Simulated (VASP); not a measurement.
MgTi2N2:

```
Mg Ti N
1.0
     3.42537    0.00000    0.00000
    -1.71268    2.96646    0.00000
     0.00000    0.00000    6.09233
Mg Ti N
1 2 2
Direct
  0.00000 0.00000 0.00000
  0.66667 0.33333 0.29584
  0.33333 0.66667 0.70416
  0.33333 0.66667 0.36567
  0.66667 0.33333 0.63433
```

The cell was built by a generator and needn't be a form met in nature.

- Program: VASP 6.6.1
- Task: relaxation of cell and atoms
- Functional: PBE
- Potentials or basis: VASP PAW PBE potentials, release 64 (Mg, Ti_sv, N)
- Cutoff: 520 eV
- k mesh: 5 × 5 × 3
- Occupations: gaussian, width 0.15 eV
- Spin: no spin polarisation

At the start: pressure 10.8 GPa; volume 12.38 Å³/atom.

Task: How do energy, volume and symmetry change on relaxing?

Result: Over 10 steps the energy falls by 486.4 meV/atom and the volume is 14.56 Å³/atom (+17.6 %); space group P-3m1 (No. 164, to 0.05 Å).

The path:
```
step  energy change (eV)  largest force (eV/Å)  pressure (GPa)  volume (Å³)
   1              0.0000                3.7415           10.82        61.91
   2             -1.7932                2.3092           -2.32        69.58
   3             -2.1888                1.0859           -8.95        75.20
   4             -2.2027                0.8702           12.17        67.86
   5             -2.4122                0.2635            0.67        71.35
   6             -2.4208                0.1968            0.36        71.79
   7             -2.4264                0.1530            0.06        72.40
   8             -2.4315                0.0851            0.02        72.69
   9             -2.4321                0.0857           -0.02        72.80
  10             -2.4322                0.0780            0.10        72.82
```

Final structure:
```cif
data_structure
_symmetry_space_group_name_H-M 'P 1'
_symmetry_Int_Tables_number 1
_cell_length_a 3.4121
_cell_length_b 3.4121
_cell_length_c 7.2225
_cell_angle_alpha 90.000
_cell_angle_beta 90.000
_cell_angle_gamma 120.000
_cell_volume 72.82
loop_
_atom_site_label
_atom_site_type_symbol
_atom_site_fract_x
_atom_site_fract_y
_atom_site_fract_z
_atom_site_occupancy
Mg1 Mg 0.00000 0.00000 0.00000 1
Ti1 Ti 0.66667 0.33333 0.35551 1
Ti2 Ti 0.33333 0.66667 0.64449 1
N1 N 0.33333 0.66667 0.35261 1
N2 N 0.66667 0.33333 0.64739 1
```

Caveat: the k mesh is coarse (spacing up to 0.42 Å⁻¹), so the values aren't converged; the volume moved by over 15 % at a fixed basis, so the end points are rough; the relaxation stopped at a loose force limit of 0.08 eV/Å, so its end isn't a converged minimum.

Time and hardware: the PBE cell relaxation behind this (5 atoms in its input) needed 1.7 min of wall time on one MPI rank of Intel Xeon Platinum 8488C (Sapphire Rapids). The command was `mpirun -np 1 vasp_std > vasp.out`. The host was shared with other jobs, which can slow a run.
